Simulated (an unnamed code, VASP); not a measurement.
## MnSi (Brownleeite) in two plane-wave programs

Aim: how closely do two programs agree when they are given the same cell, functional and k mesh? The cell is taken from a series of VASP runs on this material, whose earlier steps may have relaxed, scaled or displaced it; both programs get it as it stands. Other levels of theory on this material are compared in a session of their own.

Main program and level: unnamed code; plane waves, with VASP 6.6.1 beside it; single point at PBEsol, DFT+U.

### 1. Starting point

It takes space group P2_13 (No. 198, cubic). The conventional cell has a = 4.558 Å, b = 4.558 Å, c = 4.558 Å, α = 90.00°, β = 90.00°, γ = 90.00°. Nearest to Mn lie 7 Si at 2.31 to 2.54 Å. Nearest to Si lie 7 Mn at 2.31 to 2.54 Å. Farther neighbours are not listed.

### 2. The unnamed code: single point, PBEsol, DFT+U

The unnamed code runs on its default PAW (the set named soft_2) files.

A single point gives forces, pressure and levels at one fixed geometry, so differences don't come from the geometry; what else differs is listed under the comparison.

The input, input.yaml:

```yaml
crystal:
  lattice:
    - [4.558, 0.0, 0.0]
    - [0.0, 4.558, 0.0]
    - [0.0, 0.0, 4.558]
  atoms:
    - { symbol: Mn, position: [0.862, 0.638, 0.362], spin: 4.0 }
    - { symbol: Mn, position: [0.638, 0.362, 0.862], spin: -4.0 }
    - { symbol: Mn, position: [0.362, 0.862, 0.638], spin: 4.0 }
    - { symbol: Mn, position: [0.138, 0.138, 0.138], spin: -4.0 }
    - { symbol: Si, position: [0.155, 0.345, 0.655] }
    - { symbol: Si, position: [0.345, 0.655, 0.155] }
    - { symbol: Si, position: [0.655, 0.155, 0.345] }
    - { symbol: Si, position: [0.845, 0.845, 0.845] }
hamiltonian:
  xc: pbesol
  pseudopotentials: { kind: paw }
  hubbard: { sites: [{ species: Mn, l: d, u_eff: 6.0 }] }
magnetization:
  spin_polarized: true
kpoints:
  mp_grid: { grid: [6, 6, 6] }
scf:
  occupations: { method: methfessel_paxton, width: 0.15 }
  n_extra_bands: 16
output:
  forces: true
  stress: true
  eigenvalues: true
```

Started as:

```
$ dft run input.yaml --threads 4 --pin off --max-ram 9216MiB --backend cpu --events-out ev --progress --plain --runs-dir out
```

Numbers of over 12 decimals in the logs are rounded to 6 here.

The log of the run:

```text
Mn: projections on atomic orbitals take those of the free atom [Ne] 3s2 3p6 3d5 4s2, of charge +0.00 (hamiltonian.pseudopotentials.projection_atoms); the dataset's partial waves leave at most 9.0e-7 of an orbital's norm unspanned inside its sphere
Si: projections on atomic orbitals take those of the free atom [Ne] 3s2 3p2, of charge +0.00 (hamiltonian.pseudopotentials.projection_atoms); the dataset's partial waves leave at most 6.1e-8 of an orbital's norm unspanned inside its sphere
scf.n_extra_bands = 16 over 38 filled bands (N_el = 76.0): the run solves 54 bands
Engine: dft, aarch64-unknown-linux-gnu
Pseudopotentials: kind: paw
Pseudopotential: Mn, paw, valence charge 15, recommended cutoff 420 eV (normal), Mn.paw
Pseudopotential: Si, paw, valence charge 4, recommended cutoff 420 eV (normal), Si.paw
Functional definition: PBEsol
  exchange = pbesol_x
  correlation = pbesol_c
Crystal: 8 atoms, lattice volume = 94.694 Å³
Basis set: ecut = 420 eV, 1863 PW (Γ), exchange–correlation on 64×64×64 points (8 copies of the dense FFT grid, shifted against one another)
Bands: 54, of which v1, the nominal top of the filled ones, is band 38 counted from 1 (37 counted from 0)
Symmetry: 2 space group operations
Space group: P21 (ITA 4), of the structure as read, at distance tolerance 4.6e-5 Å
Magnetic group: BNS 19.27 (UNI 125), of the structure as read, at distance tolerance 4.6e-5 Å
k-points: 80 of 216 (time reversal used)
Non-local potential: Mn, projectors of the file, l = 0: 3, l = 1: 2, l = 2: 3, l = 3: 1
Non-local potential: Si, projectors of the file, l = 0: 2, l = 1: 2, l = 2: 2
PAW form: soft (Blöchl's): semilocal exchange-correlation on the pseudo side does not see the compensation charge
PAW frozen core: Mn, regenerated for the run's functional, and the local potential with it (the file was generated under x = pbe(κ = 0.804, μ = 0.219515), c = pbe(β = 0.066725))
PAW frozen core: Si, regenerated for the run's functional, and the local potential with it (the file was generated under x = pbe(κ = 0.804, μ = 0.219515), c = pbe(β = 0.066725))
PAW one-centre angular grid: Mn, 590 points (default); XC on 64 Gauss nodes
PAW one-centre angular grid: Si, 110 points (default); XC on 64 Gauss nodes
Initial density: superposition of atomic densities (chi_scale 0.1, normalization cell)
Starting moments: Σ|m| = 16 μB on 4 of 8 sites
Starting magnetic order: altermagnet, d-wave, planar spin-momentum locking; spin-degenerate planes through Γ normal to [0 0 1], [0 1 0] of the run's lattice
Initial wavefunctions: pseudopotential atomic-orbital guess
Functional: x = pbesol(κ = 0.804, μ = 0.123457), c = pbesol(β = 0.046)
iter 1 solved again at ethr=1.06e-3 eV; its pass at ethr=3.10e-3 eV (dr2=8.07e-1 eV) is discarded
SCF iter   1: F=—  HF=-17944.919934 eV  |F-HF|=—  |Δ(HF+E_count)|=         —  Δρ=2.04e-2 (↑2.04e-2 ↓2.04e-2)  dr2=8.19e-1  dr2_m=1.45e-1  M=-0.000 μB ∫|m|=15.935 μB  β_m=1.00  ethr=1.06e-3  ⟨swp⟩=1.6  Hψ=45802  notcnv=0
preconditioner: auto → Kerker (q_TF=auto, 2.630 Å⁻¹)  [metal: Δε(μ)=0.008 eV  Ē_g=9.289 eV  σ=0.150 eV  W_gap=0.03  n_scr=26 (ndim 8)  ℏωp=25.3 eV  f_vac=0.000  D(μ)=4.17/eV (n_scr^D=32)]
spin=Collinear: Kerker preconditioning applied to the charge; magnetization (m = ρ↑ − ρ↓) channel mixes plain (no charge-response kernel on spin).
SCF iter   2: F=—  HF=-17945.285405 eV  |F-HF|=—  |Δ(HF+E_count)|=   3.65e-1  Δρ=1.19e-2 (↑1.19e-2 ↓1.19e-2)  dr2=4.67e-1  dr2_m=5.37e-3  M=-0.000 μB ∫|m|=15.978 μB  β_m=0.30  ethr=1.06e-3  ⟨swp⟩=2.8  Hψ=14522  notcnv=0
SCF iter   3: F=—  HF=-17945.358570 eV  |F-HF|=—  |Δ(HF+E_count)|=   7.32e-2  Δρ=7.30e-3 (↑7.30e-3 ↓7.30e-3)  dr2=1.80e-1  dr2_m=5.97e-3  M=0.000 μB ∫|m|=15.907 μB  β_m=0.30  ethr=6.15e-4  ⟨swp⟩=2.0  Hψ=11048  notcnv=0  defer=54
SCF iter   4: F=—  HF=-17945.428180 eV  |F-HF|=—  |Δ(HF+E_count)|=   6.96e-2  Δρ=3.16e-3 (↑3.16e-3 ↓3.16e-3)  dr2=7.30e-3  dr2_m=7.25e-3  M=-0.000 μB ∫|m|=15.864 μB  β_m=0.30  ethr=2.37e-4  ⟨swp⟩=2.0  Hψ=14620  notcnv=0  defer=190
SCF iter   5: F=—  HF=-17945.497135 eV  |F-HF|=—  |Δ(HF+E_count)|=   6.90e-2  Δρ=3.54e-3 (↑3.54e-3 ↓3.54e-3)  dr2=1.63e-2  dr2_m=8.22e-3  M=-0.000 μB ∫|m|=15.807 μB  β_m=0.30  ethr=9.61e-6  ⟨swp⟩=2.3  Hψ=12549  notcnv=0  defer=190
SCF iter   6: F=—  HF=-17945.539750 eV  |F-HF|=—  |Δ(HF+E_count)|=   4.26e-2  Δρ=3.41e-3 (↑3.41e-3 ↓3.41e-3)  dr2=4.69e-3  dr2_m=8.50e-3  M=-0.000 μB ∫|m|=15.781 μB  β_m=0.30  ethr=9.61e-6  ⟨swp⟩=2.0  Hψ=14421  notcnv=0  defer=190
SCF iter   7: F=—  HF=-17945.568487 eV  |F-HF|=—  |Δ(HF+E_count)|=   2.87e-2  Δρ=3.24e-3 (↑3.24e-3 ↓3.24e-3)  dr2=8.34e-4  dr2_m=8.71e-3  M=0.000 μB ∫|m|=15.731 μB  β_m=0.30  ethr=6.17e-6  ⟨swp⟩=1.8  Hψ=10183  notcnv=0  defer=190
SCF iter   8: F=—  HF=-17945.590912 eV  |F-HF|=—  |Δ(HF+E_count)|=   2.24e-2  Δρ=3.24e-3 (↑3.24e-3 ↓3.24e-3)  dr2=2.28e-3  dr2_m=8.59e-3  M=-0.000 μB ∫|m|=15.687 μB  β_m=0.30  ethr=1.10e-6  ⟨swp⟩=2.0  Hψ=13562  notcnv=0  defer=190
SCF iter   9: F=—  HF=-17945.608717 eV  |F-HF|=—  |Δ(HF+E_count)|=   1.78e-2  Δρ=3.31e-3 (↑3.31e-3 ↓3.31e-3)  dr2=4.23e-3  dr2_m=8.45e-3  M=-0.000 μB ∫|m|=15.645 μB  β_m=0.30  ethr=1.10e-6  ⟨swp⟩=2.0  Hψ=10696  notcnv=0  defer=190
[...]
spin-set hold released at iteration 16 (site moments' squared step at or under half its running peak, from the soft ceiling on): the magnetisation degrees of freedom join the quasi-Newton model from the next iteration; the mixer history was flushed
[...]
iteration 36: the input's own smearing fills from here on; a Gaussian of 0.15 eV has filled iterations ahead of it
[...]
SCF iter  47: F=—  HF=-17945.778914 eV  |F-HF|=—  |Δ(HF+E_count)|=   9.16e-5  S|Δr|=    0.00e0  Δρ=3.03e-4 (↑2.59e-4 ↓3.03e-4)  dr2=7.47e-5  dr2_m=4.11e-5  M=-0.000 μB ∫|m|=14.556 μB  β_m=1.00  ethr=4.90e-9  ⟨swp⟩=3.0  Hψ=16452  notcnv=0  defer=1211
SCF iter  48: F=—  HF=-17945.778737 eV  |F-HF|=—  |Δ(HF+E_count)|=   1.76e-4  S|Δr|=    0.00e0  Δρ=4.11e-4 (↑2.66e-4 ↓4.11e-4)  dr2=1.33e-4  dr2_m=5.59e-5  M=-0.001 μB ∫|m|=14.539 μB  β_m=1.00  ethr=4.90e-9  ⟨swp⟩=4.0  Hψ=21831  notcnv=0  defer=1225
SCF iter  49: F=—  HF=-17945.779125 eV  |F-HF|=—  |Δ(HF+E_count)|=   3.87e-4  S|Δr|=    0.00e0  Δρ=1.61e-4 (↑1.61e-4 ↓1.37e-4)  dr2=4.54e-5  dr2_m=5.96e-6  M=-0.000 μB ∫|m|=14.558 μB  β_m=0.91  ethr=4.90e-9  ⟨swp⟩=3.8  Hψ=21191  notcnv=0  defer=1225
SCF iter  50: F=—  HF=-17945.779135 eV  |F-HF|=—  |Δ(HF+E_count)|=   1.07e-5  S|Δr|=    0.00e0  Δρ=9.54e-5 (↑9.54e-5 ↓8.77e-5)  dr2=6.33e-6  dr2_m=4.55e-6  M=-0.000 μB ∫|m|=14.579 μB  β_m=0.95  ethr=4.90e-9  ⟨swp⟩=3.7  Hψ=21570  notcnv=0  defer=1203
SCF iter  51: F=—  HF=-17945.779183 eV  |F-HF|=—  |Δ(HF+E_count)|=   4.75e-5  S|Δr|=    0.00e0  Δρ=2.29e-5 (↑2.29e-5 ↓1.98e-5)  dr2=8.29e-7  dr2_m=1.05e-7  M=-0.000 μB ∫|m|=14.571 μB  β_m=0.98  ethr=4.90e-9  ⟨swp⟩=3.0  Hψ=17478  notcnv=0  defer=1188
SCF iter  52: F=—  HF=-17945.779185 eV  |F-HF|=—  |Δ(HF+E_count)|=   2.00e-6  S|Δr|=    0.00e0  Δρ=2.41e-5 (↑2.41e-5 ↓1.79e-5)  dr2=4.64e-7  dr2_m=1.84e-7  M=-0.000 μB ∫|m|=14.570 μB  β_m=0.99  ethr=1.09e-9  ⟨swp⟩=2.4  Hψ=13717  notcnv=0  defer=1186
SCF iter  53: F=—  HF=-17945.779185 eV  |F-HF|=—  |Δ(HF+E_count)|=   2.44e-8  S|Δr|=    0.00e0  Δρ=2.24e-5 (↑2.24e-5 ↓1.91e-5)  dr2=3.10e-7  dr2_m=2.37e-7  M=-0.000 μB ∫|m|=14.565 μB  β_m=0.99  ethr=6.11e-10  ⟨swp⟩=4.0  Hψ=20773  notcnv=0  defer=1186
iter 54 met the thresholds in force, and the SCF goes on: an eigenvalue changes by 0.62 meV, over its tolerance of 0.50 meV (output.eigenvalues, Limitations)
SCF iter  54: F=-17945.779189 eV  HF=-17945.779189 eV  |F-HF|=5.68e-9  |Δ(HF+E_count)|=   3.61e-6  S|Δr|=    0.00e0  Δρ=5.44e-6 (↑5.44e-6 ↓3.23e-6)  dr2=2.27e-8  dr2_m=8.20e-9  M=-0.000 μB ∫|m|=14.567 μB  β_m=1.00  ethr=1.32e-10  ⟨swp⟩=8.7  Hψ=54389  notcnv=0
SCF iter  55: F=-17945.779189 eV  HF=-17945.779189 eV  |F-HF|=2.59e-9  |Δ(HF+E_count)|=   2.08e-7  S|Δr|=    0.00e0  Δρ=1.64e-6 (↑1.47e-6 ↓1.64e-6)  dr2=2.89e-9  dr2_m=9.81e-10  M=-0.001 μB ∫|m|=14.567 μB  ethr=2.98e-11  ⟨swp⟩=3.6  Hψ=35916  notcnv=0
SCF 1 converged in 55 iterations: F = -17945.779189 eV  dr2 = 2.89e-9
  greatest PAW one-centre occupation: 1.003 electrons in one spin orbital (limit 2), on the Mn atom at site 3 (counted from 0), in its partial waves of l = 1
this state was not tested for a lower state beside it, because cold or Methfessel-Paxton smearing, or corrected tetrahedra, fill the levels in a way that the test cannot read (fill_not_monotonic; see scf.lower_state_search)
SCF converged after 55 iterations
an eigenvalue changed by more than its tolerance at an iteration that met the thresholds in force, so the SCF went on 1 time: the last check found none over its tolerance
Magnetization: -0.0005 μB (37.9997 up, 38.0003 down)
Absolute magnetization: 14.5744 μB (∫|ρ↑−ρ↓|, with the PAW one-centre terms)
Spin contamination: 7.1941 ħ² per cell (⟨S²⟩ above its minimum at these occupations)
Per-site moments (μB) at R_I (Å): [(3.184994, 0.954172), (-3.185172, 0.954172), (3.184994, 0.954172), (-3.185172, 0.954172), (0.015037, 0.954172), (-0.015054, 0.954172), (0.015037, 0.954172), (-0.015054, 0.954172)]
Free energy (F): -17945.779189 eV
Harris-Foulkes:  -17945.779189 eV  (|F-HF|=2.59e-9)
Internal energy: -17945.782198 eV  (E = F + TS)
E sigma→0 (E₀):  -17945.779941 eV
Entropy (-TS):   0.003010 eV (0.376 meV/atom)
Fermi energy:    16.334865 eV
Step filling:    the computed levels leave a gap of 0.0001 eV = 0.0 smearing widths at the electron count; against every level under it full and every level over it empty, smearing changes F+E_penalty+E_count by +1.240 meV and its σ→0 estimate by +0.487 meV
--- Per-component energies (eV) ---
  E_band       = -765.613994
  E_kinetic    = 1416.382937
  E_local      = -8687.136696  (includes V_loc(G=0)·N_el)
  E_nonlocal   = 1100.394643
  E_hartree    = 3728.884100
  E_xc         = -685.220593
  E_vxc        = -787.219043  (∫ρ·V_xc dr)
  E_hubbard    = 12.377670  (on-site DFT+U / exact-exchange correction)
  E_vhub       = -45.358275  (the Hubbard potential's part of the band-sum identity)
  E_paw        = -7091.324516  (= ΣΔE_a)
  E_vpaw       = -1220.442857  (= ΣTr[D̂ρ^β])
  E_aug_tail   = -0.000013  (compensation charges beyond the density's cutoff)
  E_ewald      = -7740.944573
  E_core_change = 0.804844  (= ΣΔE_core)
  E_smearing   = 0.003010  (= −TS)
  E_closure    = 0.000000  (closes the sum)
  Σ components = -17945.779189   (vs F -17945.779189, Δ=0.00e0)
--- Forces (eV/Å), atoms counted from 1 ---
  atom   1  Mn     0.13403776     0.68383540    -0.09985060
  atom   2  Mn    -0.13389361    -0.68353191    -0.09975784
  atom   3  Mn     0.13403776    -0.68383540     0.09985060
  atom   4  Mn    -0.13389361     0.68353191     0.09975784
  atom   5  Si    -0.32644889     0.78231465    -0.16214899
  atom   6  Si     0.32630612    -0.78236671    -0.16198124
  atom   7  Si    -0.32644889    -0.78231465     0.16214899
  atom   8  Si     0.32630612     0.78236671     0.16198124
  max |Σ_I F_I| component: 2.75e-6 eV/Å
--- Stress (GPa, compression-positive) ---
       29.968190       0.000000       0.000000
        0.000000      34.874191      -0.000080
        0.000000      -0.000085      32.694583
  P = ⅓ Tr σ = 32.5123 GPa (325.123 kbar)
--- Band table (eV; the first three rows and the last of 160) ---
  k-point 0 ↑: bands = [... 34 lower, 14.3007, 15.6503, 15.7613, 16.1051, 16.4538, 16.7471, 17.4243, 18.2512, ... 12 higher]
  k-point 1 ↑: bands = [... 34 lower, 14.1534, 14.9799, 15.7568, 16.0926, 16.5150, 16.7354, 17.6084, 18.2483, ... 12 higher]
  k-point 2 ↑: bands = [... 34 lower, 14.2245, 14.6671, 15.1715, 15.9308, 16.5579, 16.9525, 17.8816, 18.6192, ... 12 higher]
  k-point 79 ↓: bands = [... 34 lower, 15.3060, 15.3060, 16.7533, 16.7533, 17.7336, 17.7336, 18.6391, 18.6391, ... 12 higher]
Occupation matrices written to <dir>
```

Run time: 2.4 min. Hardware: 4 threads of Arm Neoverse V1, shared host; peak memory 1.2 GiB.

The run ends at a pressure of 32.51 GPa, with forces up to 0.86 eV/Å.

(Part 1 of 2 ends here.)

[Lines on the potential files, build, host, timing and source positions are cut from VASP's logs without a mark.]

[Logs are printed without paths, hosts, clocks, repeated set-up lines and the standing remarks that a program may print on its own settings, such as how far it seeks lower states.]

[Hosts, paths, dates, database ids (printed as entryN), source tags and the programs' standing remarks are cut or masked in the printed files.]
